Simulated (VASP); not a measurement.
# YbO (P-6m2) in VASP: further runs, part 3 of 3

VASP 6.6.1.

## 4. Single point, PBEsol (volume scaled by 1.040)

Contents of INCAR:

```
PREC = Accurate ; ENCUT = 520
EDIFF = 1E-6 ; ISMEAR = 0
SIGMA = 0.05 ; LREAL = False
LASPH = True ; NELM = 100
ALGO = Normal ; ISIF = 2
LWAVE = False ; LCHARG = False
GGA = PS ; NBANDS = 22
```

Contents of KPOINTS:

```
regular mesh
0
Gamma
  12 12 10
```

Contents of POSCAR:

```
YbO
1.0
    3.2944747789      0.0000000000      0.0000000000
   -1.6472373894      2.8530988506      0.0000000000
    0.0000000000      0.0000000000      3.0171877378
Yb O
1 1
Direct
    0.0000000000      0.0000000000      0.0000000000
    0.6666666667      0.3333333333      0.5000000000
```

Potentials or basis: VASP PAW PBE potentials, release 64 (Yb, O).

The run is started by

```
cat potpaw_PBE.64/Yb/POTCAR potpaw_PBE.64/O/POTCAR > POTCAR
mpirun -np 1 vasp_std > vasp.out
```

OUTCAR:

```text
PREC = Accurate
   ENCUT = 520
   EDIFF = 1E-6
   ISMEAR = 0
   LREAL = False
   LASPH = True
   NELM = 100
   ISIF = 2
   GGA = PS

 ion  position               nearest neighbor table
   1  0.000  0.000  0.000-   2 2.43   2 2.43   2 2.43   2 2.43   2 2.43   2 2.43
   2  0.667  0.333  0.500-   1 2.43   1 2.43   1 2.43   1 2.43   1 2.43   1 2.43

  LATTYP: Found a hexagonal cell.
 ALAT       =     3.2944747789
 C/A-ratio  =     0.9158327018

  Lattice vectors:

 A1 = (   3.2944747789,   0.0000000000,   0.0000000000)
 A2 = (  -1.6472373894,   2.8530988506,   0.0000000000)
 A3 = (   0.0000000000,   0.0000000000,   3.0171877378)

Analysis of symmetry for initial positions (statically):
=====================================================================
 Subroutine PRICEL returns:
 Original cell was already a primitive cell.

 Routine SETGRP: Setting up the symmetry group for a
 hexagonal supercell.

 Subroutine GETGRP returns: Found 12 space group operations
 (whereof 12 operations were pure point group operations)
 out of a pool of 24 trial point group operations.

The static configuration has the point symmetry D_3h.

Analysis of symmetry for dynamics (positions and initial velocities):
=====================================================================
 Subroutine PRICEL returns:
 Original cell was already a primitive cell.

 Routine SETGRP: Setting up the symmetry group for a
 hexagonal supercell.

 Subroutine GETGRP returns: Found 12 space group operations
 (whereof 12 operations were pure point group operations)
 out of a pool of 24 trial point group operations.

The dynamic configuration has the point symmetry D_3h.

 Subroutine INISYM returns: Found 12 space group operations
 (whereof 12 operations are pure point group operations),
 and found     1 'primitive' translations

----------------------------------------------------------------------------------------
[... 103 lines left out ...]
   PSTRESS=    0.0 pullay stress
   NELECT =      30.0000    total number of electrons
   NUPDOWN=      -1.0000    fix difference up-down
   EMIN   =  10.00;   EMAX   =-10.00  energy-range for DOS
   EFERMI =   0.00;   METHOD = LEGACY
   ISMEAR =     0;   SIGMA  =   0.05  broadening in eV -4-tet -1-fermi 0-gaus
   EFERMI_NEDOS =   21; number of points for ismear=-14 and -15
   IALGO  =     38    algorithm
   IMIX   =      4    mixing-type and parameters
     AMIX     =   0.40;   BMIX     =  1.00
     AMIX_MAG =   1.60;   BMIX_MAG =  1.00
  volume/ion in A,a.u.               =      14.18        95.69
  Fermi-wavevector in a.u.,A,eV,Ry     =   1.668067  3.152189 37.857493  2.782447
  Thomas-Fermi vector in A             =   2.753979
   LORBIT       =      0    0 simple, 1 ext, 2 COOP (PROOUT), +10 PAW based schemes
   GGA     = PS    functional components
   LHFCALC =     F    Hartree Fock is set to
   AEXX    =    0.0000 exact exchange contribution
   IVDW    =     0    specifies the selected vdW correction
   LEPSILON=     F    determine dielectric tensor
   LRPA    =     F    only Hartree local field effects (RPA)
 non-spin polarized calculation
 Gauss-broadening in eV      SIGMA  =   0.05
  energy-cutoff  :      520.00
  volume of cell :       28.36
 maximum number of plane-waves:       778
 NGX is ok and might be reduce to    28
   NGX = 13   NGY = 13   NGZ = 11

 number of electron      30.0000010 magnetization

 Free energy of the ion-electron system (eV)
  ---------------------------------------------------
  ext. energy  EPLUGINS =         0.00000000
  ---------------------------------------------------
  free energy    TOTEN  =       -14.54184431 eV

  energy without entropy =      -14.54054784  energy(sigma->0) =      -14.54119608

 E-fermi :   4.3717     XC(G=0): -12.1093

 val. band max:        4.3550853891   @ k =   0.0000   0.0000   0.0000
 cond. band min:       4.3987481271   @ k =   0.5000   0.0000   0.0000
 fundamental gap:      0.0436627380
 Fermi energy:         4.3717311302

 k-point     1 :       0.0000    0.0000    0.0000
  band No.  band energies     occupation
      1     -47.2640      2.00000
      2     -19.3500      2.00000
      3     -19.3500      2.00000
      4     -19.1163      2.00000
      5     -15.1728      2.00000
      6      -0.2074      2.00000
[... 589 lines left out ...]
     21      12.1759      0.00000
     22      16.8783      0.00000

 [... further k-points ...]
[... 5 lines left out ...]
  --------------------------------------------------------------------------------------
  -------------------------------------------------------------------------------------
  Total       -1.0190750     -1.0190750     -0.9873818     -0.0000000     -0.0000000      0.0000000
  in kB      -57.5720077    -57.5720077    -55.7815226     -0.0000000     -0.0000000      0.0000000
  external PRESSURE =     -56.9751793 kB  Pullay stress =       0.0000000 kB

 VOLUME and BASIS-vectors are now :
 -----------------------------------------------------------------------------
  energy-cutoff  :      520.00
  volume of cell :       28.36
      direct lattice vectors                 reciprocal lattice vectors
     3.294474779  0.000000000  0.000000000     0.303538520  0.175248046  0.000000000
    -1.647237389  2.853098851  0.000000000     0.000000000  0.350496093  0.000000000
     0.000000000  0.000000000  3.017187738     0.000000000  0.000000000  0.331434464

 POSITION                                       TOTAL-FORCE (eV/Angst)
 -----------------------------------------------------------------------------------
      0.00000      0.00000      0.00000        -0.000000      0.000000      0.000000
      1.64724      0.95103      1.50859         0.000000      0.000000      0.000000
 -----------------------------------------------------------------------------------
    total drift:                               -0.000000      0.000000      0.000000

  FREE ENERGIE OF THE ION-ELECTRON SYSTEM (eV)
  ---------------------------------------------------
  free  energy   TOTEN  =       -14.5418443144 eV

  energy  without entropy=      -14.5405478401  energy(sigma->0) =      -14.54119608
```

It took 52 s on 1 thread of Intel Xeon 6975P-C (Granite Rapids), shared host; peak memory 0.22 GiB.

What came out:

```yaml
Free_energy: -14.5418 eV
Pressure: -5.7 GPa
```

Stress tensor (GPa, compression positive):
```
-5.76  0.00  0.00
 0.00 -5.76  0.00
 0.00  0.00 -5.58
```

Levels at points of the mesh, in eV from the Fermi level:
```
           k point  band 13  band 14  band 15  band 16  band 17  band 18
(0.00, 0.00, 0.00)    -0.24    -0.24    -0.23    -0.02     0.65     5.07
(0.50, 0.00, 0.00)    -0.16    -0.14    -0.11     0.03     3.90     6.33
(0.00, 0.00, 0.50)    -0.13    -0.09    -0.09     3.08     3.49     3.49
(0.50, 0.00, 0.50)    -0.23    -0.19    -0.14     1.66     3.74     7.24
```

Caveat: the PAW data sets were made with another functional, which shifts forces and pressure a little; spin-orbit coupling is left out, which moves the levels of the heavy elements; without U or exact exchange the f levels are misplaced, which can shift volumes. Spin polarisation is off, so any magnetic state and its effect on volume and gap are missing.

## 5. Relaxation of shape and atoms at fixed volume, PBEsol (volume scaled by 1.040)

Contents of INCAR:

```
SYSTEM = YbO
PREC     = Accurate       ! precision mode
ENCUT    = 600            ! plane-wave cutoff, eV
EDIFF    = 1E-6           ! SCF threshold, eV
ISMEAR   = 0              ! smearing method
SIGMA    = 0.05           ! smearing width, eV
LREAL    = .FALSE.        ! projectors in reciprocal space
LASPH    = .TRUE.         ! aspherical terms in the spheres
NELM     = 100            ! most SCF steps
ALGO     = Normal         ! electronic algorithm
ISIF     = 4              ! what is computed and relaxed
LWAVE    = .FALSE.        ! write WAVECAR
LCHARG   = .FALSE.        ! write CHGCAR
GGA      = PS             ! functional
IBRION   = 2              ! ionic algorithm
NSW      = 60             ! ionic steps
EDIFFG   = -0.01          ! ionic threshold
```

Contents of KPOINTS:

```
regular mesh
0
G
  12 12 10
  0 0 0
```

Contents of POSCAR:

```
YbO
1.0
    3.2926657968      0.0000000000      0.0000000000
   -1.6463328984      2.8515322262      0.0000000000
    0.0000000000      0.0000000000      3.0205039188
Yb O
1 1
Direct
    0.0000000000      0.0000000000      0.0000000000
    0.6666666667      0.3333333333      0.5000000000
```

Potentials or basis: VASP PAW PBE potentials, release 64 (Yb, O).

The run is started by

```
cat potpaw_PBE.64/Yb/POTCAR potpaw_PBE.64/O/POTCAR > POTCAR
mpirun -np 1 vasp_std > vasp.out
```

OUTCAR:

```text
SYSTEM = YbO
   PREC = Accurate
   ENCUT = 600
   EDIFF = 1E-6
   ISMEAR = 0
   LREAL = .FALSE.
   LASPH = .TRUE.
   NELM = 100
   ISIF = 4
   GGA = PS
   IBRION = 2
   NSW = 60
   EDIFFG = -0.01

 ion  position               nearest neighbor table
   1  0.000  0.000  0.000-   2 2.43   2 2.43   2 2.43   2 2.43   2 2.43   2 2.43
   2  0.667  0.333  0.500-   1 2.43   1 2.43   1 2.43   1 2.43   1 2.43   1 2.43

  LATTYP: Found a hexagonal cell.
 ALAT       =     3.2926657968
 C/A-ratio  =     0.9173429996

  Lattice vectors:

 A1 = (   3.2926657968,   0.0000000000,   0.0000000000)
 A2 = (  -1.6463328984,   2.8515322262,   0.0000000000)
 A3 = (   0.0000000000,   0.0000000000,   3.0205039188)

Analysis of symmetry for initial positions (statically):
=====================================================================
 Subroutine PRICEL returns:
 Original cell was already a primitive cell.

 Routine SETGRP: Setting up the symmetry group for a
 hexagonal supercell.

 Subroutine GETGRP returns: Found 12 space group operations
[... 158 lines left out ...]

 Free energy of the ion-electron system (eV)
  ---------------------------------------------------
  ext. energy  EPLUGINS =         0.00000000
  ---------------------------------------------------
  free energy    TOTEN  =       -14.54425273 eV

  energy without entropy =      -14.54293769  energy(sigma->0) =      -14.54359521

 E-fermi :   4.3715     XC(G=0): -12.1094

 val. band max:        4.3550727102   @ k =   0.0000   0.0000   0.0000
 cond. band min:       4.3981758961   @ k =   0.5000   0.0000   0.0000
 fundamental gap:      0.0431031860
 Fermi energy:         4.3715226346

 k-point     1 :       0.0000    0.0000    0.0000
  band No.  band energies     occupation
      1     -47.2620      2.00000
      2     -19.3470      2.00000
      3     -19.3470      2.00000
      4     -19.1180      2.00000
      5     -15.1714      2.00000
      6      -0.2001      2.00000
[... 505 lines left out ...]
      6      -1.8302      2.00000
[... 11 lines left out ...]
     18       9.0065      0.00000
     19      10.9082      0.00000

 [... further k-points ...]
[... 5 lines left out ...]
  --------------------------------------------------------------------------------------
  -------------------------------------------------------------------------------------
  Total       -0.8257651     -0.8257651     -0.8539562     -0.0000000      0.0000000     -0.0000000
  in kB      -46.6510855    -46.6510855    -48.2437240     -0.0000000      0.0000000     -0.0000000
  external PRESSURE =     -47.1819650 kB  Pullay stress =       0.0000000 kB

 VOLUME and BASIS-vectors are now :
 -----------------------------------------------------------------------------
  energy-cutoff  :      600.00
  volume of cell :       28.36
      direct lattice vectors                 reciprocal lattice vectors
     3.292665797  0.000000000  0.000000000     0.303705284  0.175344327  0.000000000
    -1.646332898  2.851532226  0.000000000     0.000000000  0.350688655  0.000000000
     0.000000000  0.000000000  3.020503919     0.000000000  0.000000000  0.331070585

 POSITION                                       TOTAL-FORCE (eV/Angst)
 -----------------------------------------------------------------------------------
      0.00000      0.00000      0.00000         0.000000      0.000000      0.000000
      1.64633      0.95051      1.51025        -0.000000      0.000000      0.000000
 -----------------------------------------------------------------------------------
    total drift:                               -0.000000      0.000000      0.000000

  FREE ENERGIE OF THE ION-ELECTRON SYSTEM (eV)
  ---------------------------------------------------
  free  energy   TOTEN  =       -14.5442527291 eV

  energy  without entropy=      -14.5429376933  energy(sigma->0) =      -14.54359521

 reached required accuracy - stopping structural energy minimisation
```

It took 74 s on 1 thread of Intel Xeon 6975P-C (Granite Rapids), shared host; peak memory 0.23 GiB.

Results:

```
Free energy             : -14.5443 eV
Pressure after relaxing : -4.7 GPa
```

Final structure:
```
Yb O
1.0
     3.29267    0.00000    0.00000
    -1.64633    2.85153    0.00000
     0.00000    0.00000    3.02050
Yb O
1 1
Cartesian
  0.0000 0.0000 0.0000
  1.6463 0.9505 1.5103
```

Caveat: the relaxation stopped at its first step, so nothing moved; the PAW data sets were made with another functional, which shifts forces and pressure a little; spin-orbit coupling is left out, which moves the levels of the heavy elements; without U or exact exchange the f levels are misplaced, which can shift volumes.

## 6. Summary

```tsv
task	cell	cutoff (eV)	gap on the mesh (eV)	pressure (GPa)
single point	a = 3.248, b = 3.248, c = 2.985 Å, angles 90.0, 90.0, 120.0°, 2 atoms	520	none	-0.2
relaxation of cell and atoms	relaxed from a = 3.201, b = 3.201, c = 3.124 Å, angles 90.0, 90.0, 120.0°, 2 atoms	600	none	-0.1
single point	a = 3.294, b = 3.294, c = 3.017 Å, angles 90.0, 90.0, 120.0°, 2 atoms	520	-	-5.7
relaxation of shape and atoms at fixed volume	relaxed from a = 3.293, b = 3.293, c = 3.021 Å, angles 90.0, 90.0, 120.0°, 2 atoms	600	-	-4.7
```

Alike in all rows: level PBEsol; potentials or basis VASP PAW PBE potentials, release 64 (Yb, O); no spin polarisation; k mesh 12 × 12 × 10; smearing gaussian 0.05 eV.

Caveats: the PAW data sets were made with another functional, which shifts forces and pressure a little; spin-orbit coupling is left out, which moves the levels of the heavy elements; without U or exact exchange the f levels are misplaced, which can shift volumes; the relaxation stopped at its first step, so nothing moved (some runs).

Total energies depend on the potentials used, so only differences within one code and one set of settings carry meaning.
